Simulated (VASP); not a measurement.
## Cu2Mo: relaxation of cell and atoms with PBE

Crystal: Cu2Mo.

```
CELL_PARAMETERS angstrom
6.24222 -0.04815 -0.02744
-0.02407 3.21979 -0.03111
-0.03504 -0.07944 7.96467
ATOMIC_POSITIONS crystal
Cu 0.98758 0.51524 0.57748
Cu 0.51321 0.50106 0.58095
Cu 0.23683 0.97844 0.41338
Cu 0.74311 0.00451 0.42903
Cu 0.99291 0.51484 0.27187
Cu 0.51079 0.50169 0.26877
Cu 0.25057 0.99563 0.72157
Cu 0.75837 0.97688 0.73249
Mo 0.00027 0.46310 0.91619
Mo 0.50394 0.49444 0.92933
Mo 0.24852 0.99208 0.08504
Mo 0.73486 0.00283 0.07064
```

The cell was built by a generator and needn't be a form met in nature.

```yaml
Program: VASP 6.6.1
Task: relaxation of cell and atoms
Functional: PBE
Potentials_or_basis: VASP PAW PBE potentials, release 64 (Cu, Mo_sv)
Cutoff: 520 eV
k_mesh: 4 × 7 × 3
Occupations: gaussian, width 0.15 eV
Spin: no spin polarisation
Further_INCAR_settings: PREC = Normal; LREAL = Auto; ALGO = Fast; EDIFF = 1e-05; ISYM = 0; IBRION = 2; EDIFFG = -0.03; NSW = 110; ISIF = 3
```

* Relaxed volume: 13.71 Å³/atom
* Relaxed cell: a = 6.313 Å, b = 3.179 Å, c = 8.201 Å, α = 90.05°, β = 91.43°, γ = 89.99°
* Space group after relaxing (to 0.05 Å): P2_1/m (No. 11)
* Energy gained by relaxing: 52.5 meV/atom
* Ionic steps: 34
* Pressure after relaxing: 0.1 GPa
* Largest force after relaxing: 0.027 eV/Å
* Band gap on the k mesh: none (metal or under the smearing width)

Forces on the atoms (eV/Å):
```
Cu  -0.006  0.005  0.007
Cu   0.002  0.004 -0.003
Cu  -0.003  0.001 -0.007
Cu  -0.001 -0.010  0.006
Cu   0.000  0.004  0.000
Cu   0.014  0.001 -0.001
Cu  -0.010 -0.004  0.002
Cu   0.006  0.002 -0.002
Mo  -0.008  0.002 -0.019
Mo  -0.020 -0.008 -0.011
Mo   0.015 -0.003  0.022
Mo   0.010  0.007  0.005
```

Stress tensor (GPa, compression positive):
```
 0.16 -0.04  0.07
-0.04  0.09  0.00
 0.07  0.00  0.15
```

The path:
| step | energy change (eV) | largest force (eV/Å) | pressure (GPa) | volume (Å³) |
| --- | --- | --- | --- | --- |
| 1 | 0.0000 | 2.2694 | 7.40 | 160.05 |
| 2 | -0.1255 | 0.9889 | -9.45 | 174.72 |
| 3 | -0.3832 | 0.6417 | -2.77 | 167.68 |
| 4 | -0.5165 | 0.4716 | 0.08 | 164.70 |
| 5 | -0.5242 | 0.5327 | 0.86 | 163.93 |
| 6 | -0.5711 | 0.3122 | 0.11 | 164.68 |
| 7 | -0.5852 | 0.2114 | -0.52 | 165.36 |
| 8 | -0.5976 | 0.1720 | 0.34 | 164.37 |
| 9 | -0.5981 | 0.1642 | 0.56 | 164.16 |
| 10 | -0.6061 | 0.1027 | 0.01 | 164.81 |
| 11 | -0.6062 | 0.1154 | -0.23 | 164.90 |
| 12 | -0.6096 | 0.0987 | -0.06 | 164.61 |
| 13 | -0.6103 | 0.1212 | 0.25 | 164.40 |
| 14 | -0.6133 | 0.1154 | 0.04 | 164.61 |
| 15 | -0.6151 | 0.1343 | -0.20 | 164.83 |
| 16 | -0.6145 | 0.2020 | -0.53 | 165.27 |
| 17 | -0.6156 | 0.1610 | -0.31 | 164.99 |
| 18 | -0.6190 | 0.1412 | -0.02 | 164.76 |
| 19 | -0.6207 | 0.1230 | 0.22 | 164.55 |
| 20 | -0.6186 | 0.1788 | 0.57 | 164.14 |
| 21 | -0.6210 | 0.1200 | 0.40 | 164.47 |
| 22 | -0.6235 | 0.0927 | -0.26 | 164.92 |
| 23 | -0.6235 | 0.0954 | -0.18 | 164.91 |
| 24 | -0.6253 | 0.0754 | -0.11 | 164.70 |
| 25 | -0.6267 | 0.0666 | 0.43 | 164.26 |
| 26 | -0.6277 | 0.0606 | 0.26 | 164.48 |
| 27 | -0.6279 | 0.0857 | -0.03 | 164.80 |
| 28 | -0.6286 | 0.0415 | -0.07 | 164.84 |
| 29 | -0.6289 | 0.0364 | 0.03 | 164.88 |
| 30 | -0.6287 | 0.0915 | -0.25 | 164.95 |
| 31 | -0.6289 | 0.0474 | -0.12 | 164.90 |
| 32 | -0.6295 | 0.0331 | -0.02 | 164.74 |
| 33 | -0.6296 | 0.0317 | -0.11 | 164.68 |
| 34 | -0.6297 | 0.0271 | 0.13 | 164.55 |

Final structure:
```cif
data_structure
_symmetry_space_group_name_H-M 'P 1'
_symmetry_Int_Tables_number 1
_cell_length_a 6.3133
_cell_length_b 3.1792
_cell_length_c 8.2010
_cell_angle_alpha 90.046
_cell_angle_beta 91.433
_cell_angle_gamma 89.994
_cell_volume 164.55
loop_
_atom_site_label
_atom_site_type_symbol
_atom_site_fract_x
_atom_site_fract_y
_atom_site_fract_z
_atom_site_occupancy
Cu1 Cu 0.00109 0.49458 0.57840 1
Cu2 Cu 0.50091 0.49463 0.57850 1
Cu3 Cu 0.24594 0.99477 0.42121 1
Cu4 Cu 0.74582 0.99543 0.42077 1
Cu5 Cu 0.99191 0.49499 0.27089 1
Cu6 Cu 0.49081 0.49516 0.27089 1
Cu7 Cu 0.25574 0.99517 0.72869 1
Cu8 Cu 0.75511 0.99483 0.72844 1
Mo1 Mo 0.01604 0.49535 0.91650 1
Mo2 Mo 0.51656 0.49554 0.91680 1
Mo3 Mo 0.23042 0.99522 0.08250 1
Mo4 Mo 0.73060 0.99508 0.08312 1
```

Levels at points of the mesh, in eV from the Fermi level:
| k point | band 69 | band 70 | band 71 | band 72 | band 73 | band 74 | band 75 | band 76 |
| --- | --- | --- | --- | --- | --- | --- | --- | --- |
| (0.00, 0.00, 0.00) | -1.04 | -1.03 | -0.82 | -0.48 | -0.24 | 0.36 | 0.79 | 1.14 |
| (0.50, 0.00, 0.00) | -1.03 | -1.02 | -0.59 | -0.59 | 0.16 | 0.17 | 0.95 | 0.95 |

Run time: 24 min on 4 MPI ranks on Intel(R) Xeon(R) Platinum 8488C (Sapphire Rapids), with other jobs on the host, peak memory 0.43 GiB a rank.
